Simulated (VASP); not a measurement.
Input for VASP

### INCAR
```
SYSTEM = NiSb
PREC = Accurate
ENCUT = 400
EDIFF = 1E-6
NELM = 100
ALGO = Normal
LREAL = .FALSE.
LASPH = .TRUE.
ISMEAR = 1
SIGMA = 0.1
GGA = PE
LMAXMIX = 4
LWAVE = .FALSE.
LCHARG = .FALSE.
ISIF = 2
```

**POSCAR**
```
NiSb
1
    3.7875257100    -6.5601880350     0.0000000000
    3.7875257100     6.5601880350     0.0000000000
    0.0000000000     0.0000000000     9.8880442200
Ni Sb
2 2
Direct
  0.0000000000   0.0000000000   0.5000000000
  0.0000000000   0.0000000000   0.0000000000
  0.3333330000   0.6666670000   0.2500000000
  0.6666670000   0.3333330000   0.7500000000
```

### KPOINTS
```
Automatic mesh
0
Gamma
3 3 2
0 0 0
```

POTCAR, in this order: Ni Sb (PBE.64 set). Program: vasp_std.

Output of the run:

**standard output**
```
...
DAV:  16    -0.262680492653E+01    0.67814E-01   -0.98961E-02   368   0.173E+00    0.205E+00
DAV:  17    -0.268222310222E+01   -0.55418E-01   -0.64624E-02   306   0.205E+00    0.847E+00
DAV:  18    -0.259801388892E+01    0.84209E-01   -0.36690E-02   333   0.174E+00    0.276E+00
DAV:  19    -0.271723907669E+01   -0.11923E+00   -0.22570E-01   325   0.366E+00    0.668E+00
DAV:  20    -0.263153599794E+01    0.85703E-01   -0.50348E-02   253   0.227E+00    0.453E+00
DAV:  21    -0.260632617092E+01    0.25210E-01   -0.59533E-03   405   0.384E-01    0.350E+00
DAV:  22    -0.259874948378E+01    0.75767E-02   -0.27640E-04   274   0.105E-01    0.329E+00
DAV:  23    -0.259576874941E+01    0.29807E-02   -0.33523E-03   350   0.438E-01    0.393E+00
DAV:  24    -0.270902703439E+01   -0.11326E+00   -0.74475E-02   301   0.223E+00    0.672E+00
DAV:  25    -0.271020893039E+01   -0.11819E-02   -0.36010E-03   268   0.465E-01    0.668E+00
DAV:  26    -0.271305682901E+01   -0.28479E-02   -0.47333E-04   374   0.138E-01    0.672E+00
DAV:  27    -0.267303214514E+01    0.40025E-01   -0.30639E-02   376   0.140E+00    0.705E+00
DAV:  28    -0.258670909459E+01    0.86323E-01   -0.25546E-01   409   0.153E+00    0.330E+00
DAV:  29    -0.255996559261E+01    0.26744E-01   -0.10799E-01   379   0.118E+00    0.180E+00
DAV:  30    -0.270965766244E+01   -0.14969E+00   -0.15155E-01   301   0.307E+00    0.757E+00
DAV:  31    -0.257308985856E+01    0.13657E+00   -0.14322E-01   363   0.270E+00    0.175E+00
DAV:  32    -0.267788122921E+01   -0.10479E+00   -0.25731E-01   352   0.237E+00    0.745E+00
DAV:  33    -0.256721974355E+01    0.11066E+00   -0.11456E-01   306   0.234E+00    0.142E+00
DAV:  34    -0.266259871977E+01   -0.95379E-01   -0.11477E-01   333   0.238E+00    0.745E+00
DAV:  35    -0.256473101116E+01    0.97868E-01   -0.96884E-02   309   0.222E+00    0.107E+00
DAV:  36    -0.262402693793E+01   -0.59296E-01   -0.40737E-02   298   0.193E+00    0.693E+00
DAV:  37    -0.256241998506E+01    0.61607E-01   -0.59743E-02   301   0.167E+00    0.380E-01
DAV:  38    -0.258310645890E+01   -0.20686E-01   -0.19792E-02   260   0.115E+00    0.452E+00
DAV:  39    -0.256338323192E+01    0.19723E-01   -0.12526E-02   312   0.798E-01    0.791E-01
DAV:  40    -0.256889242926E+01   -0.55092E-02   -0.17550E-03   352   0.400E-01    0.211E+00
DAV:  41    -0.256571114148E+01    0.31813E-02   -0.12459E-03   328   0.288E-01    0.796E-01
DAV:  42    -0.256639306287E+01   -0.68192E-03   -0.14764E-04   396   0.884E-02    0.591E-01
DAV:  43    -0.256627625492E+01    0.11681E-03   -0.26598E-04   261   0.136E-01    0.160E-01
DAV:  44    -0.256726889020E+01   -0.99264E-03   -0.10320E-03   360   0.243E-01    0.118E+00
DAV:  45    -0.256565396364E+01    0.16149E-02   -0.84796E-04   311   0.243E-01    0.914E-02
DAV:  46    -0.256656171003E+01   -0.90775E-03   -0.36553E-04   247   0.182E-01    0.733E-01
DAV:  47    -0.256601098793E+01    0.55072E-03   -0.19405E-04   352   0.112E-01    0.216E-01
DAV:  48    -0.256619200116E+01   -0.18101E-03   -0.16266E-05   332   0.383E-02    0.218E-01
DAV:  49    -0.256619123979E+01    0.76137E-06   -0.19804E-05   300   0.282E-02    0.165E-01
DAV:  50    -0.256626330678E+01   -0.72067E-04   -0.12516E-04   412   0.592E-02    0.264E-01
DAV:  51    -0.256622392210E+01    0.39385E-04   -0.16113E-05   228   0.405E-02    0.157E-01
DAV:  52    -0.256621552840E+01    0.83937E-05   -0.71715E-06   186   0.161E-02    0.538E-02
DAV:  53    -0.256623562361E+01   -0.20095E-04   -0.45043E-06   114   0.207E-02    0.129E-01
DAV:  54    -0.256622310048E+01    0.12523E-04   -0.10344E-05   250   0.228E-02    0.577E-03
DAV:  55    -0.256623028561E+01   -0.71851E-05   -0.27552E-06   114   0.157E-02    0.691E-02
DAV:  56    -0.256622600902E+01    0.42766E-05   -0.20405E-06   114   0.123E-02    0.125E-02
DAV:  57    -0.256622670315E+01   -0.69413E-06   -0.27338E-07   114   0.353E-03

 -----------------------------------------------------------------------------
|                                                                             |
|               ----> ADVICE to this user running VASP <----                  |
|                                                                             |
|     Your highest band is occupied at some k-points! Unless you are          |
|     performing a calculation for an insulator or semiconductor, without     |
|     unoccupied bands, you have included TOO FEW BANDS!! Please increase     |
|     the parameter NBANDS in file INCAR to ensure that the highest band      |
|     is unoccupied at all k-points. It is always recommended to include      |
|     a few unoccupied bands to accelerate the convergence of                 |
|     molecular-dynamics runs (even for insulators or semiconductors),        |
|     since the presence of unoccupied bands improves wavefunction            |
|     prediction and helps to suppress 'band-crossings'.                      |
|                                                                             |
 -----------------------------------------------------------------------------

   1 F= -.25662267E+01 E0= -.25684859E+01  d E =0.677750E-02
```

OUTCAR:
```
------------------------ aborting loop because EDIFF is reached ----------------------------------------
  FORCE on cell =-STRESS in cart. coord.  units (eV):
  Direction    XX          YY          ZZ          XY          YZ          ZX
  --------------------------------------------------------------------------------------
  Total       -4.7571946     -4.7571962     -4.2452480      0.0000000      0.0000000      0.0000000
  in kB      -15.5113369    -15.5113419    -13.8420806      0.0000000      0.0000000      0.0000000
  external PRESSURE =     -14.9549198 kB  Pullay stress =       0.0000000 kB
  volume of cell :      491.37
      direct lattice vectors                 reciprocal lattice vectors
     3.787525710 -6.560188035  0.000000000     0.132012305 -0.076217328  0.000000000
     3.787525710  6.560188035  0.000000000     0.132012305  0.076217328  0.000000000
     0.000000000  0.000000000  9.888044220     0.000000000  0.000000000  0.101132234
 POSITION                                       TOTAL-FORCE (eV/Angst)
 -----------------------------------------------------------------------------------
      0.00000      0.00000      4.94402         0.000000      0.000000      0.000000
      0.00000      0.00000      0.00000         0.000000      0.000000      0.000000
      3.78753      2.18673      2.47201         0.000000     -0.000000     -0.000000
      3.78753     -2.18673      7.41603        -0.000000      0.000000      0.000000
 -----------------------------------------------------------------------------------
    total drift:                                0.000000      0.000000      0.000000
  FREE ENERGIE OF THE ION-ELECTRON SYSTEM (eV)
  ---------------------------------------------------
  free  energy   TOTEN  =        -2.5662267032 eV

  energy  without entropy=       -2.5730042019  energy(sigma->0) =       -2.56848587
```
(Selected blocks of OUTCAR.)

Q: Read the log: what went wrong, and how is it fixed?

A: The cause: the lattice was typed in bohr, and VASP reads ångström. The run ends without an error. Against the sound run, the energy per atom (σ→0) rises by 4.430 eV/atom; the pressure rises by 2.05 GPa; the volume rises by 570 %. To mend it, correct POSCAR, correct KPOINTS.
**POSCAR**
```
NiSb
1
    2.0043000000    -3.4715500000     0.0000000000
    2.0043000000     3.4715500000     0.0000000000
    0.0000000000     0.0000000000     5.2326000000
Ni Sb
2 2
Direct
  0.0000000000   0.0000000000   0.5000000000
  0.0000000000   0.0000000000   0.0000000000
  0.3333330000   0.6666670000   0.2500000000
  0.6666670000   0.3333330000   0.7500000000
```
### KPOINTS
```
Automatic mesh
0
Gamma
7 7 5
0 0 0
```
The mended run (PBE GGA, plane waves, VASP's PBE PAW potentials (set 64)) converges, and its OSZICAR ends with
```
   1 F= -.20289132E+02 E0= -.20289915E+02  d E =0.234902E-02
```

The compound is NiSb in the NiAs type structure. The cell was not relaxed at this level. The run is not spin-polarised, so no magnetic state was tried. VASP's warning about the highest band came only with the wrongly stretched cell; the mended run has the same number of bands (19) and gives no such warning.
